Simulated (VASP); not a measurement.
These are PBEsol GGA, VASP's PBE PAW potentials (set 64) (plane waves; VASP) values and carry that method's errors.

Input for VASP

POSCAR:
```
V3Si
1
    4.6165935873    -0.0000000000     0.0000000000
   -0.0000000000     4.6165935873    -0.0000000000
    0.0000000000    -0.0000000000     4.6165935873
V Si
6 2
Direct
  0.2500000000   0.0000000000   0.5000000000
  0.5000000000   0.2500000000   0.0000000000
  0.5000000000   0.7500000000   0.0000000000
  0.7500000000   0.0000000000   0.5000000000
  0.0000000000   0.5000000000   0.7500000000
  0.0000000000   0.5000000000   0.2500000000
  0.5000000000   0.5000000000   0.5000000000
  0.0000000000   0.0000000000   0.0000000000
```

KPOINTS:
```
Automatic
0
G
7 7 7
0 0 0
```

**INCAR**
```
# general
SYSTEM  = V3Si
PREC    = Accurate
ENCUT   = 500
LREAL   = .FALSE.
LASPH   = .TRUE.

# electronic loop
EDIFF   = 1E-6
NELM    = 100
ALGO    = Normal
LMAXMIX = 4

# smearing
ISMEAR  = 1
SIGMA   = 0.1

# functional
GGA     = PS

# ions
IBRION  = 2
NSW     = 40
ISIF    = 3
EDIFFG  = -0.02
PSTRESS = 50

# output
LWAVE   = .FALSE.
LCHARG  = .FALSE.
```

POTCAR, in this order: V_sv Si (PBE.64 set). Program: vasp_std.

The run wrote:

File OUTCAR:
```
 ion  position               nearest neighbor table
   1  0.250  0.000  0.500-   4 2.31   4 2.31   8 2.58   8 2.58   7 2.58   7 2.58   2 2.83   2 2.83
                             3 2.83   5 2.83   5 2.83   6 2.83   6 2.83   3 2.83
   2  0.500  0.250  0.000-   3 2.31   3 2.31   8 2.58   7 2.58   7 2.58   8 2.58   4 2.83   1 2.83
                             4 2.83   5 2.83   6 2.83   5 2.83   6 2.83   1 2.83
   3  0.500  0.750  0.000-   2 2.31   2 2.31   8 2.58   7 2.58   7 2.58   8 2.58   4 2.83   1 2.83
                             4 2.83   5 2.83   6 2.83   5 2.83   6 2.83   1 2.83
   4  0.750  0.000  0.500-   1 2.31   1 2.31   8 2.58   8 2.58   7 2.58   7 2.58   3 2.83   2 2.83
                             3 2.83   5 2.83   5 2.83   6 2.83   6 2.83   2 2.83
   5  0.000  0.500  0.750-   6 2.31   6 2.31   8 2.58   7 2.58   8 2.58   7 2.58   3 2.83   4 2.83
                             1 2.83   4 2.83   1 2.83   2 2.83   3 2.83   2 2.83
   6  0.000  0.500  0.250-   5 2.31   5 2.31   8 2.58   7 2.58   8 2.58   7 2.58   3 2.83   4 2.83
                             1 2.83   4 2.83   1 2.83   2 2.83   3 2.83   2 2.83
   7  0.500  0.500  0.500-   1 2.58   2 2.58   3 2.58   4 2.58   5 2.58   6 2.58   2 2.58   3 2.58
                             1 2.58   4 2.58   5 2.58   6 2.58
   8  0.000  0.000  0.000-   1 2.58   2 2.58   3 2.58   4 2.58   5 2.58   6 2.58   1 2.58   4 2.58
                             5 2.58   6 2.58   2 2.58   3 2.58
  LATTYP: Found a simple cubic cell.
 ALAT       =     4.6165935873
 Subroutine PRICEL returns:
 Original cell was already a primitive cell.
 Subroutine GETGRP returns: Found 48 space group operations
The static configuration has the point symmetry T_h .
 The point group associated with its full space group is O_h .
The dynamic configuration has the point symmetry T_h .
 Subroutine INISYM returns: Found 48 space group operations
 Subroutine IBZKPT returns following result:
 Found     20 irreducible k-points:

 Following reciprocal coordinates:
            Coordinates               Weight
  0.000000  0.000000  0.000000      1.000000
  0.142857  0.000000  0.000000      6.000000
  0.285714  0.000000  0.000000      6.000000
  0.428571  0.000000  0.000000      6.000000
  0.142857  0.142857  0.000000     12.000000
  0.285714  0.142857  0.000000     24.000000
  0.428571  0.142857  0.000000     24.000000
  0.285714  0.285714  0.000000     12.000000
  0.428571  0.285714  0.000000     24.000000
...
```

OSZICAR:
```
       N       E                     dE             d eps       ncg     rms          rms(c)
DAV:   1     0.133324870864E+04    0.13332E+04   -0.49025E+04  2080   0.186E+03
DAV:   2     0.577945004757E+01   -0.13275E+04   -0.13090E+04  2040   0.640E+02
DAV:   3    -0.808897005553E+02   -0.86669E+02   -0.84595E+02  2639   0.171E+02
DAV:   4    -0.835567859032E+02   -0.26671E+01   -0.26414E+01  2600   0.286E+01
DAV:   5    -0.836023954999E+02   -0.45610E-01   -0.45484E-01  2496   0.373E+00    0.571E+01
DAV:   6    -0.738006222284E+02    0.98018E+01   -0.75492E+01  2319   0.526E+01    0.735E+00
DAV:   7    -0.734642409281E+02    0.33638E+00   -0.31079E+00  2405   0.110E+01    0.694E+00
DAV:   8    -0.733688828351E+02    0.95358E-01   -0.38536E-01  2418   0.229E+00    0.676E-01
DAV:   9    -0.733648328781E+02    0.40500E-02   -0.19639E-02  2600   0.639E-01    0.492E-01
DAV:  10    -0.733638925620E+02    0.94032E-03   -0.31023E-03  2573   0.363E-01    0.139E-01
DAV:  11    -0.733639089086E+02   -0.16347E-04   -0.11684E-04  2568   0.735E-02    0.484E-02
DAV:  12    -0.733638995319E+02    0.93767E-05   -0.26645E-05  2408   0.303E-02    0.223E-02
DAV:  13    -0.733639005418E+02   -0.10100E-05   -0.91291E-06  1896   0.123E-02    0.442E-03
DAV:  14    -0.733639003201E+02    0.22172E-06   -0.17809E-07  1392   0.266E-03
   1 F= -.70293292E+02 E0= -.70291035E+02  d E =-.702933E+02
```

**OUTCAR**
```
------------------------ aborting loop because EDIFF is reached ----------------------------------------
  FORCE on cell =-STRESS in cart. coord.  units (eV):
  Direction    XX          YY          ZZ          XY          YZ          ZX
  --------------------------------------------------------------------------------------
  Total        2.9936824      2.9936824      2.9936824      0.0000000     -0.0000000      0.0000000
  in kB       48.7473913     48.7473913     48.7473913      0.0000000     -0.0000000      0.0000000
  external PRESSURE =      -1.2526087 kB  Pullay stress =      50.0000000 kB
  volume of cell :       98.39
      direct lattice vectors                 reciprocal lattice vectors
     4.616593587  0.000000000  0.000000000     0.216609927  0.000000000  0.000000000
     0.000000000  4.616593587  0.000000000     0.000000000  0.216609927  0.000000000
     0.000000000  0.000000000  4.616593587     0.000000000  0.000000000  0.216609927
  FREE ENERGIE OF THE ION-ELECTRON SYSTEM (eV)
  ---------------------------------------------------
  free  energy   TOTEN  =       -73.3639003201 eV

  energy  without entropy=      -73.3571275989  energy(sigma->0) =      -73.36164275
  enthalpy is  TOTEN    =       -70.2932924842 eV   P V=        3.0706078359

 reached required accuracy - stopping structural energy minimisation
```
(Selected blocks of OUTCAR.)

The compound is V3Si in the A15 structure. It was relaxed first under an external pressure of 5 GPa. The run is not spin-polarised, so no magnetic state was tried.
